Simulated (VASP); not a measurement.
Level of theory: LDA (Ceperley-Alder, Perdew-Zunger), VASP's LDA PAW potentials (set 64) (plane waves; VASP).

The input files of a VASP run:

### KPOINTS
```
K-points
0
G
  20 20 11
```

**POSCAR**
```
Be
1
    1.0299072086    -1.7838513314    -0.0000000000
    1.0299072086     1.7838513314     0.0000000000
    0.0000000000    -0.0000000000     3.2696027687
Be
2
Direct
  0.3333330000   0.6666670000   0.2500000000
  0.6666670000   0.3333330000   0.7500000000
```

**INCAR**
```
ALGO=Normal
EDIFF=1E-6
EDIFFG=-0.02
ENCUT=500
IBRION=2
ISIF=3
ISMEAR=1
LASPH=T
LCHARG=F
LREAL=F
LWAVE=F
NELM=100
NSW=40
PREC=Accurate
PSTRESS=450
SIGMA=0.1
SYSTEM=Be
```

POTCAR, in this order: Be (LDA.64 set). Program: vasp_std.

What VASP printed:

**OSZICAR**
```
       N       E                     dE             d eps       ncg     rms          rms(c)
DAV:   1    -0.346126972430E+01   -0.34613E+01   -0.18554E+03  3270   0.543E+02
DAV:   2    -0.815293440985E+01   -0.46917E+01   -0.44770E+01  4776   0.565E+01
DAV:   3    -0.816832002363E+01   -0.15386E-01   -0.15385E-01  3810   0.352E+00
DAV:   4    -0.816832363815E+01   -0.36145E-05   -0.36152E-05  4650   0.504E-02
DAV:   5    -0.816832363932E+01   -0.11730E-08   -0.85561E-09  3780   0.381E-04    0.162E+00
DAV:   6    -0.808405299756E+01    0.84271E-01   -0.60232E-03  3600   0.897E-01    0.981E-01
DAV:   7    -0.804836015845E+01    0.35693E-01   -0.85517E-03  3624   0.106E+00    0.372E-02
DAV:   8    -0.804834111562E+01    0.19043E-04   -0.16339E-05  4554   0.467E-02    0.918E-03
DAV:   9    -0.804833893063E+01    0.21850E-05   -0.11275E-06  3810   0.116E-02    0.801E-04
DAV:  10    -0.804833892338E+01    0.72534E-08   -0.25750E-09  2274   0.556E-04
   1 F= -.46740391E+01 E0= -.46740480E+01  d E =-.467404E+01
```

File OUTCAR:
```
------------------------ aborting loop because EDIFF is reached ----------------------------------------
  FORCE on cell =-STRESS in cart. coord.  units (eV):
  Direction    XX          YY          ZZ          XY          YZ          ZX
  --------------------------------------------------------------------------------------
  Total        3.3469798      3.3469788      3.3556685     -0.0000000      0.0000000      0.0000000
  in kB      446.3565726    446.3564320    447.5153007     -0.0000000      0.0000000      0.0000000
  external PRESSURE =      -3.2572316 kB  Pullay stress =     450.0000000 kB
  volume of cell :       12.01
      direct lattice vectors                 reciprocal lattice vectors
     1.029907209 -1.783851331  0.000000000     0.485480630 -0.280292416  0.000000000
     1.029907209  1.783851331  0.000000000     0.485480630  0.280292416  0.000000000
     0.000000000  0.000000000  3.269602769     0.000000000  0.000000000  0.305847551
 POSITION                                       TOTAL-FORCE (eV/Angst)
 -----------------------------------------------------------------------------------
      1.02991      0.59462      0.81740         0.000000      0.000000      0.000000
      1.02991     -0.59462      2.45220        -0.000000     -0.000000      0.000000
 -----------------------------------------------------------------------------------
    total drift:                                0.000000     -0.000003      0.000005
  FREE ENERGIE OF THE ION-ELECTRON SYSTEM (eV)
  ---------------------------------------------------
  free  energy   TOTEN  =        -8.0483389234 eV

  energy  without entropy=       -8.0483657758  energy(sigma->0) =       -8.04834787
  enthalpy is  TOTEN    =        -4.6740390607 eV   P V=        3.3742998627

 reached required accuracy - stopping structural energy minimisation
```
(Selected blocks of OUTCAR.)

OUTCAR:
```
 val. band max:        9.0429201180   @ k =   0.3000   0.3000   0.0000

 cond. band min:       9.1096592915   @ k =   0.3500   0.0000   0.0000


 Fermi energy:         9.0671135932

 k-point     1 :       0.0000    0.0000    0.0000
  band No.  band energies     occupation
      1      -3.4806      2.00000
      2       3.5850      2.00000
      3      11.4007      0.00000
      4      28.9060      0.00000
      5      28.9060      0.00000
      6      32.2881      0.00000

 k-point     2 :       0.0500    0.0000    0.0000
  band No.  band energies     occupation
      1      -3.4042      2.00000
      2       3.6993      2.00000
      3      11.3969      0.00000
      4      28.1876      0.00000
      5      28.3031      0.00000
      6      32.3410      0.00000

 k-point     3 :       0.1000   -0.0000    0.0000
  band No.  band energies     occupation
      1      -3.1746      2.00000
      2       4.0418      2.00000
      3      11.3816      0.00000
      4      26.3911      0.00000
      5      27.0700      0.00000
      6      32.4405      0.00000

 k-point     4 :       0.1500    0.0000    0.0000
  band No.  band energies     occupation
      1      -2.7908      2.00000
      2       4.6119      2.00000
      3      11.3385      0.00000
      4      24.1249      0.00000
      5      25.7347      0.00000
      6      32.3976      0.00000

 k-point     5 :       0.2000   -0.0000    0.0000
  band No.  band energies     occupation
      1      -2.2520      2.00000
      2       5.4079      2.00000
      3      11.2235      0.00000
      4      21.8330      0.00000
      5      24.4763      0.00000
      6      30.9085      0.00000

 k-point     6 :       0.2500    0.0000    0.0000
  band No.  band energies     occupation
      1      -1.5577      2.00000
      2       6.4273      2.00000
      3      10.9387     -0.00000
      4      19.8289      0.00000
      5      23.3640      0.00000
      6      28.4020      0.00000
...
```

The compound is Be in the hcp structure. It was relaxed first under an external pressure of 45 GPa.
